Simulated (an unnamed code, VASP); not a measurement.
# TeWSe in two plane-wave programs

Wanted: the spread between two codes on one cell, functional and k mesh. The cell is taken from a series of runs on this material, whose earlier steps may have relaxed, scaled, displaced or heated it; both programs get it as it stands.

Method: plane waves, with VASP 6.6.1 beside it; PBEsol, in the unnamed code.

## (1) Starting point

The cell holds 3 atoms: 1 W, 1 Se and 1 Te. Cell: a = 3.550 Å, b = 3.424 Å, c = 30.400 Å, α = 90.0°, β = 90.0°, γ = 121.2°. Vacuum lies along c.

## (2) the unnamed code: zone-centre phonons, PBEsol, pair 1

The unnamed code runs on its PAW soft_1 files.

Second derivatives magnify differences that forces hide, and they need a tight electronic threshold.

Contents of input.yaml:

```yaml
crystal:
  lattice:
    - [3.5503965401, 0.0, 0.0]
    - [-1.77519827, 2.9283177116, 0.0]
    - [0.0, 0.0, 30.4]
  atoms:
    - { symbol: W, position: [0.3307524738, 0.6615049475, 0.3305470905] }
    - { symbol: Se, position: [0.6679852485, 0.3359704968, 0.3827499076] }
    - { symbol: Te, position: [0.6679289444, 0.3358578887, 0.2702556335] }
  periodic: [true, true, false]
kpoints:
  mp_grid: { grid: [9, 9, 1] }
hamiltonian:
  xc: pbesol
  pseudopotentials: { kind: paw, paw: { folder: soft_1 }, xc_functional: pbe }
scf:
  occupations: { method: fixed }
output:
  eigenvalues: true
phonons:
  method: dfpt
```

Started as:

```console
$ dft run input.yaml --threads 4 --pin off --max-ram 16384MiB --backend cpu --events-out ev --progress --plain --runs-dir out
```

Numbers of over 12 decimals in the logs are rounded to 6 here.

Log:

```text
zone centre: on kpoints.mp_grid the ground state, and the responses unless they are solved on pairs of k-points, stand on 25 of the mesh's 81 k-points, reduced under 2 symmetry operations, with k and −k counted as one. Each operation leaves every solved displacement unchanged or reverses it
Engine: dft, aarch64-unknown-linux-gnu
Pseudopotentials: kind: paw
Pseudopotential: W, paw, valence charge 14, recommended cutoff 420 eV (normal), soft_1/W.paw
Pseudopotential: Se, paw, valence charge 16, recommended cutoff 420 eV (normal), soft_1/Se.paw
Pseudopotential: Te, paw, valence charge 16, recommended cutoff 420 eV (normal), soft_1/Te.paw
Functional definition: PBEsol
  exchange = pbesol_x
  correlation = pbesol_c
Crystal: 3 atoms, lattice volume = 316.059 Å³
Basis set: ecut = 420 eV, 6165 PW (Γ), exchange–correlation on 48×48×432 points (8 copies of the dense FFT grid, shifted against one another)
Bands: 28, of which v1, the nominal top of the filled ones, is band 23 counted from 1 (22 counted from 0)
Symmetry: 2 space group operations
k-points: 25 of 81 (time reversal used)
Non-local potential: W, projectors of the file, l = 0: 3, l = 1: 2, l = 2: 2, l = 3: 1
Non-local potential: Se, projectors of the file, l = 0: 2, l = 1: 2, l = 2: 3, l = 3: 1
Non-local potential: Te, projectors of the file, l = 0: 2, l = 1: 2, l = 2: 2, l = 3: 1
PAW form: soft (Blöchl's): semilocal exchange-correlation on the pseudo side does not see the compensation charge
PAW frozen core: W, regenerated for the run's functional, and the local potential with it (the file was generated under x = pbe(κ = 0.804, μ = 0.219515), c = pbe(β = 0.066725))
PAW frozen core: Se, regenerated for the run's functional, and the local potential with it (the file was generated under x = pbe(κ = 0.804, μ = 0.219515), c = pbe(β = 0.066725))
PAW frozen core: Te, regenerated for the run's functional, and the local potential with it (the file was generated under x = pbe(κ = 0.804, μ = 0.219515), c = pbe(β = 0.066725))
PAW one-centre angular grid: W, 590 points (default); XC on 64 Gauss nodes
PAW one-centre angular grid: Se, 590 points (default); XC on 64 Gauss nodes
PAW one-centre angular grid: Te, 590 points (default); XC on 64 Gauss nodes
Initial density: superposition of atomic densities (neutral atoms: chi_scale 0, normalization atom)
Initial wavefunctions: pseudopotential atomic-orbital guess
Functional: x = pbesol(κ = 0.804, μ = 0.123457), c = pbesol(β = 0.046)
SCF iter   1: F=—  HF=-22584.592329 eV  |F-HF|=—  |Δ(HF+E_count)|=         —  Δρ=1.46e-2  dr2=2.00e0  ethr=3.10e-3  ⟨swp⟩=7.4  Hψ=3448  notcnv=0  defer=72
preconditioner: auto → Resta (q_TF=auto, 1.979 Å⁻¹)  ε∞=2.1  [insulator: Δε(μ)=1.032 eV  Ē_g=8.289 eV  n_scr=18 (ndim 8)  ℏωp=8.9 eV  f_vac=0.752  ε∞_Penn≈2.1  vacuum switching on, ρ_ref=5.0e-3 e/Å³]
SCF iter   2: F=—  HF=-22584.492703 eV  |F-HF|=—  |Δ(HF+E_count)|=   9.96e-2  Δρ=1.14e-2  dr2=2.85e0  ethr=3.10e-3  ⟨swp⟩=4.7  Hψ=1476  notcnv=0  defer=69
SCF iter   3: F=—  HF=-22584.264143 eV  |F-HF|=—  |Δ(HF+E_count)|=   2.29e-1  Δρ=6.34e-3  dr2=5.16e-1  ethr=3.10e-3  ⟨swp⟩=4.4  Hψ=1204  notcnv=0  defer=69
SCF iter   4: F=—  HF=-22584.211071 eV  |F-HF|=—  |Δ(HF+E_count)|=   5.31e-2  Δρ=3.03e-3  dr2=7.55e-2  ethr=1.12e-3  ⟨swp⟩=3.0  Hψ=1151  notcnv=0  defer=75
SCF iter   5: F=—  HF=-22584.200602 eV  |F-HF|=—  |Δ(HF+E_count)|=   1.05e-2  Δρ=1.18e-3  dr2=3.58e-3  ethr=1.64e-4  ⟨swp⟩=3.4  Hψ=1193  notcnv=0  defer=75
SCF iter   6: F=—  HF=-22584.200879 eV  |F-HF|=—  |Δ(HF+E_count)|=   2.77e-4  Δρ=3.76e-4  dr2=3.19e-4  ethr=7.79e-6  ⟨swp⟩=3.8  Hψ=1463  notcnv=0  defer=75
SCF iter   7: F=—  HF=-22584.201018 eV  |F-HF|=—  |Δ(HF+E_count)|=   1.39e-4  Δρ=9.82e-5  dr2=4.55e-5  ethr=6.93e-7  ⟨swp⟩=3.7  Hψ=1564  notcnv=0  defer=75
SCF iter   8: F=—  HF=-22584.201020 eV  |F-HF|=—  |Δ(HF+E_count)|=   1.84e-6  Δρ=2.92e-5  dr2=2.83e-6  ethr=9.90e-8  ⟨swp⟩=3.7  Hψ=1489  notcnv=0  defer=74
SCF iter   9: F=—  HF=-22584.201101 eV  |F-HF|=—  |Δ(HF+E_count)|=   8.19e-5  Δρ=6.53e-6  dr2=1.53e-7  ethr=6.14e-9  ⟨swp⟩=3.9  Hψ=1405  notcnv=0  defer=74
SCF iter  10: F=—  HF=-22584.201102 eV  |F-HF|=—  |Δ(HF+E_count)|=   2.47e-7  Δρ=1.58e-6  dr2=1.22e-8  ethr=3.34e-10  ⟨swp⟩=3.0  Hψ=1393  notcnv=0  defer=74
SCF iter  11: F=—  HF=-22584.201102 eV  |F-HF|=—  |Δ(HF+E_count)|=   1.70e-8  Δρ=5.20e-7  dr2=3.44e-9  ethr=2.66e-11  ⟨swp⟩=3.3  Hψ=1468  notcnv=0  defer=74
SCF iter  12: F=—  HF=-22584.201102 eV  |F-HF|=—  |Δ(HF+E_count)|=   1.97e-9  Δρ=2.28e-7  dr2=6.79e-10  ethr=7.48e-12  ⟨swp⟩=4.0  Hψ=1522  notcnv=0  defer=74
SCF iter  13: F=-22584.201102 eV  HF=-22584.201102 eV  |F-HF|=1.49e-10  |Δ(HF+E_count)|=  6.69e-10  Δρ=6.93e-8  dr2=3.03e-11  ethr=1.00e-12  ⟨swp⟩=26.9  Hψ=8114  notcnv=0
SCF 1 converged in 13 iterations: F = -22584.201102 eV  dr2 = 3.03e-11
  greatest PAW one-centre occupation: 1.000 electrons in one spin orbital (limit 2), on the Se atom at site 1 (counted from 0), in its partial waves of l = 2
DFPT response loops at Γ: preconditioner auto → none (the input reference at scf.mixing.eps_inf says where Resta's filter doesn't serve); β = 0.50; Broyden in place of MSR1
SCF converged after 13 iterations
Free energy (F): -22584.201102 eV
Harris-Foulkes:  -22584.201102 eV  (|F-HF|=1.49e-10)
Internal energy: -22584.201102 eV  (E = F + TS)
E sigma→0 (E₀):  -22584.201102 eV
Fermi energy:    -5.075042 eV
--- Per-component energies (eV) ---
  E_band       = -1535.849205
  E_kinetic    = 705.521067
  E_local      = -112694.368249  (includes V_loc(G=0)·N_el)
  E_nonlocal   = -305.828748
  E_hartree    = 55966.608323
  E_xc         = -471.551455
  E_vxc        = -422.843179  (∫ρ·V_xc dr)
  E_paw        = -15132.144395  (= ΣΔE_a)
  E_vpaw       = -751.545661  (= ΣTr[D̂ρ^β])
  E_aug_tail   = -0.000124  (compensation charges beyond the density's cutoff)
  E_ewald      = 49345.957359
  E_core_change = 1.605121  (= ΣΔE_core)
  E_smearing   = -0.000000  (= −TS)
  E_closure    = 0.000000  (closes the sum)
  Σ components = -22584.201102   (vs F -22584.201102, Δ=0.00e0)
--- Band table (eV; the first three rows and the last of 25) ---
  k-point 0: bands = [... 19 lower, -7.0868, -6.2115, -5.8701, -5.0913, -2.3778, -2.1081 (-2.1081°), -1.7359 (-1.7359°), -1.3111, ... 1 higher]
  k-point 1: bands = [... 19 lower, -7.1462, -6.4444, -6.0104, -5.1361, -2.5295, -2.3826, -2.1378, -1.7757, ... 1 higher]
  k-point 2: bands = [... 19 lower, -7.5210, -6.6389, -6.3575, -5.5316, -3.0664, -2.8289, -2.4996, -1.4032, ... 1 higher]
  k-point 24: bands = [... 19 lower, -8.1236, -7.7672, -6.5519, -5.4326, -3.3279, -3.2157, -2.2151, -1.0360, ... 1 higher]
  ° read free of the cell's end (the report's vacuum.weakly_bound_levels)
--- Phonons (Γ-DFPT): 9 representative perturbations + reference, on 25 of 81 k-points (Σ response iterations 40) ---
  k mesh reduced under 2 symmetry operations, with k and −k counted as one. Each operation leaves every solved displacement unchanged or reverses it
  ASR residual: 1.538e-4 → 0.000e0 eV/Å²; symmetrization residual: 3.435e-5 eV/Å²
  ASR residual per site (eV/Å²): 1.54e-4 2.21e-5 3.64e-5
  Γ frequencies (cm⁻¹): 0.00 0.00 0.00 137.55 139.48 201.46 217.28 224.67 275.91
  non-analytic LO–TO correction: not included (Born effective charges unavailable; polar crystals: no LO–TO splitting at Γ)
```

Run time: 76 s. Hardware: 4 threads of Arm Neoverse V1, shared host; peak memory 1.2 GiB.

(Continued in part 2 of 3.)

[Lines on the potential files, build, host, timing and source positions are cut from VASP's logs without a mark.]

[Logs are printed without paths, hosts, clocks, repeated set-up lines and the standing remarks that a program may print on its own settings, such as how far it seeks lower states.]

[Hosts, paths, dates, database ids (printed as entryN), source tags and the programs' standing remarks are cut or masked in the printed files.]

[VASP runs that did not converge can be left out without a line of their own.]
